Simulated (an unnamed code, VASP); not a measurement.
# GeCl2 (fluorite type (invented)) in two plane-wave programs, part 2 of 2

One calculation is typed for both programs; each brings its own data sets. How far apart do they land? The cell is generated by rule, not measured, and may not be a known phase. The cell is taken from a series of runs on this material, whose earlier steps may have relaxed, scaled, displaced or heated it; both programs get it as it stands.

VASP 6.6.1 and the unnamed code.

So far: Set-up; VASP: relaxation of cell and atoms, LDA; the unnamed code: relaxation of cell and atoms, LDA; Side by side.

## Step 5: VASP: zone-centre phonons, LDA

Level of this step: LDA; plane waves and PAW (Ge_d, Cl); invented cell (VASP).

Second derivatives magnify differences that forces hide, and they need a tight electronic threshold.

Contents of INCAR:

```
SYSTEM = GeCl2
PREC = Accurate
ENCUT = 500
EDIFF = 1E-08
NELM = 120
ISMEAR = 0
SIGMA = 0.01
LREAL = .FALSE.
ALGO = Normal
GGA = PW92
NBANDS = 20
LORBIT = 11
LWAVE = .FALSE.
LCHARG = .FALSE.
ISIF = 2
IBRION = 8
LEPSILON = .TRUE.
LASPH = .TRUE.
GGA_COMPAT = .FALSE.
EFERMI = MIDGAP
KPAR = 2
```

Contents of POSCAR:

```
GeCl2
1.0
    0.0000000000      3.2066287113      3.2066287113
    3.2066287113      0.0000000000      3.2066287113
    3.2066287113      3.2066287113      0.0000000000
Ge Cl
1 2
Direct
    0.0000000000      0.0000000000      0.0000000000
    0.2500000000      0.2500000000      0.2500000000
    0.7500000000      0.7500000000      0.7500000000
```

Contents of KPOINTS:

```
Automatic mesh
0
Gamma
8 8 8
0 0 0
```

PAW data sets: Ge_d and Cl (LDA family, release 64).

Command:

```console
$ mpirun -np 2 vasp_std
```

Numbers of over 12 decimals in the logs are rounded to 6 here.

The program printed:

```text
[banner, memory and clock lines left out]
running    2 mpi-ranks, on    1 nodes
[...]
[... a notice as in an earlier step ...]

 LDA part: xc-table for (Slater(with rela. corr.)+PW92), standard interpolation
 POSCAR, INCAR and KPOINTS ok, starting setup
[...]
entering main loop
       N       E                     dE             d eps       ncg     rms          rms(c)
DAV:   1     0.235891332162E+03    0.23589E+03   -0.13372E+04  1368   0.251E+03
DAV:   2     0.192188353981E+02   -0.21667E+03   -0.20576E+03  1336   0.620E+02
DAV:   3    -0.109161409839E+02   -0.30135E+02   -0.29714E+02  1364   0.134E+02
DAV:   4    -0.121291169180E+02   -0.12130E+01   -0.12112E+01  1364   0.306E+01
[...]
DAV:  13    -0.116847060700E+02    0.10014E-06   -0.11722E-06  1504   0.125E-02    0.224E-03
DAV:  14    -0.116847060833E+02   -0.13389E-07   -0.12446E-07  1292   0.406E-03    0.458E-04
DAV:  15    -0.116847060833E+02    0.36380E-11   -0.63734E-09   848   0.755E-04
   1 F= -.11684706E+02 E0= -.11684706E+02  d E =0.000000E+00
[...]
RMM:  14    -0.197170709107E+00    0.74552E-08   -0.58809E-08  5417   0.157E-04    0.165E-05
 first order change of Fermi-energy   0.15842E-03
 force on displaced ion       1 direction 1 :   0.159   0.000   0.000
 Born effective charge ion    1 direction 1 :   4.081   0.000   0.000
 Linear response progress:
  Degree of freedom:   2/  2
       N       E                     dE             d eps       ncg     rms          rms(c)
RMM:   1    -0.194197645729E+00   -0.19420E+00    0.12177E-02  8320   0.221E+00
RMM:   2    -0.192931577760E+00    0.12661E-02   -0.73118E-03  6990   0.503E-01    0.849E-02
RMM:   3    -0.193363598806E+00   -0.43202E-03   -0.21724E-04  7432   0.913E-02    0.386E-02
RMM:   4    -0.193710712128E+00   -0.34711E-03   -0.41787E-05  7512   0.344E-02    0.767E-03
[...]
RMM:  10    -0.193701340028E+00   -0.15543E-06   -0.17786E-07  7816   0.807E-05    0.180E-05
RMM:  11    -0.193701377654E+00   -0.37626E-07    0.13562E-07  7893   0.639E-05    0.411E-06
RMM:  12    -0.193701374180E+00    0.34740E-08    0.54205E-08  7768   0.557E-05    0.203E-06
 first order change of Fermi-energy  -0.18782E-05
 force on displaced ion       2 direction 1 :  -2.690   0.000   0.000
 Born effective charge ion    2 direction 1 :  -2.041   0.000   0.000
 Born effective charges drift removed
 Linear response finished
```

Hardware: 2 MPI ranks of Intel Xeon Platinum 8488C (Sapphire Rapids), shared host.

From OUTCAR (step 5):

```text
  Total       -0.0192813     -0.0192813     -0.0192813      0.0000000      0.0000000      0.0000000
  in kB       -0.4684590     -0.4684590     -0.4684590      0.0000000      0.0000000      0.0000000
  external PRESSURE =      -0.4684590 kB  Pullay stress =       0.0000000 kB

 POSITION                                       TOTAL-FORCE (eV/Angst)
 -----------------------------------------------------------------------------------
      0.00000      0.00000      0.00000        -0.000000      0.000000     -0.000000
      1.60331      1.60331      1.60331        -0.000000      0.000000     -0.000000
      4.80994      4.80994      4.80994         0.000000     -0.000000      0.000000
 -----------------------------------------------------------------------------------
    total drift:                               -0.000000      0.000000      0.000000

 MACROSCOPIC STATIC DIELECTRIC TENSOR (including local field effects in DFT)
 ------------------------------------------------------
           6.340940    -0.000000    -0.000000
           0.000000     6.340940    -0.000000
           0.000000     0.000000     6.340940
 ------------------------------------------------------

 MACROSCOPIC STATIC DIELECTRIC TENSOR IONIC CONTRIBUTION
 ------------------------------------------------------
         253.468634    -0.000000     0.000000
          -0.000000   253.468634    -0.000000
           0.000000    -0.000000   253.468634
 ------------------------------------------------------

[... 1 part as in an earlier step ...]

[... 1 further part left out ...]
```

## Step 6: unnamed code: zone-centre phonons, LDA

The same cell, functional (in two slightly different forms) and mesh now go to the unnamed code, which takes its cutoff from its data sets.

The cell is taken from a series of runs on this material, whose earlier steps may have relaxed, scaled, displaced or heated it; both programs get it as it stands.

Contents of input.yaml:

```yaml
crystal:
  lattice:
    - [0.0, 3.2066287113, 3.2066287113]
    - [3.2066287113, 0.0, 3.2066287113]
    - [3.2066287113, 3.2066287113, 0.0]
  atoms:
    - { symbol: Ge, position: [0.0, 0.0, 0.0] }
    - { symbol: Cl, position: [0.25, 0.25, 0.25] }
    - { symbol: Cl, position: [0.75, 0.75, 0.75] }
kpoints:
  mp_grid: { grid: [8, 8, 8] }
hamiltonian:
  xc: lda
scf:
  occupations: { method: fixed }
output:
  eigenvalues: true
phonons:
  method: dfpt
  dielectric: true
  rigid_motions: translations
```

Command:

```console
$ dft run input.yaml --threads 2 --pin off --max-ram 5120MiB --backend cpu --events-out ev --progress --plain --runs-dir out
```

The program printed:

```text
[...]
Crystal: 3 atoms, lattice volume = 65.944 Å³
Basis set: ecut = 420 eV, 1243 PW (Γ), exchange–correlation on 64×64×64 points (8 copies of the dense FFT grid, shifted against one another)
Bands: 18, of which v1, the nominal top of the filled ones, is band 14 counted from 1 (13 counted from 0)
Symmetry: 48 space group operations
k-points: 95 of 512 (irreducible under 4 space group operations, time reversal used)
[...]
optical modes at Γ + LO–TO along q̂ = [1.0000, 0.0000, 0.0000]:
      ω (cm⁻¹)  modes    IR ((D/Å)²/amu)
[...]
optical modes at Γ + LO–TO along q̂ = [0.0000, 1.0000, 0.0000]:
      ω (cm⁻¹)  modes    IR ((D/Å)²/amu)
[...]
229.60      1            10.6673
  optical modes at Γ + LO–TO along q̂ = [0.0000, 0.0000, 1.0000]:
      ω (cm⁻¹)  modes    IR ((D/Å)²/amu)
        -40.51      2            21.3347
        205.26      3             0.0000
        229.60      1            10.6673
[key lines of the parts left out:]
SCF converged after 8 iterations
Free energy (F): -6305.796357 eV
Fermi energy:    4.646108 eV
```

The job ended after 56 s (2 threads of Arm Neoverse V1, shared host).

## Step 7: Differences

What differs besides the data sets and the points named for the pairs above, as far as they apply: fixed occupations in the unnamed code, narrow Gaussian smearing in VASP; VASP's response is taken on the typed mesh, the unnamed code refines its own for the field response alone. Total energies have different zeros and are not compared.

The two programs side by side:

```csv
quantity,unnamed code,VASP,difference
ε∞ xx,6.35,6.34,+0.10 %
ε∞ yy,6.35,6.34,+0.10 %
ε∞ zz,6.35,6.34,+0.10 %
Born charge of Ge1 (mean of the diagonal) (e),4.07,4.08,-0.01
Born charge of Cl2 (mean of the diagonal) (e),-2.04,-2.04,0.00
"optical mode 1 to 3 (imaginary, printed as negative) (cm⁻¹)",-40.5,-37.9,-2.6
optical mode 4 to 6 (cm⁻¹),205.3,205.2,+0.04 %
```

Modes are paired by rising frequency, not by their patterns, so a pair may set unlike modes beside each other; they are those without the splitting of longitudinal modes.

## Step 8: Results

| Property | Result |
| --- | --- |
| difference in volume (relaxation of cell and atoms, LDA) | 0.094 % |
| r.m.s. difference of the optical zone-centre modes, each program's sorted by frequency (zone-centre phonons, LDA) | 1.9 cm⁻¹ |

The difference in volume is 0.094 % (relaxation of cell and atoms, LDA), within the 1.2 % picked in this series as the mark of a large difference, as far as the stopping tolerances let one tell. How closely two codes agree says nothing of how well the functional describes the real material.

[Lines on the potential files, build, host, timing and source positions are cut from VASP's logs without a mark.]

[Logs are printed without paths, hosts, clocks, repeated set-up lines and the standing remarks that a program may print on its own settings, such as how far it seeks lower states.]

[Hosts, paths, dates, database ids (printed as entryN), source tags and the programs' standing remarks are cut or masked in the printed files.]

[VASP runs that did not converge can be left out without a line of their own.]
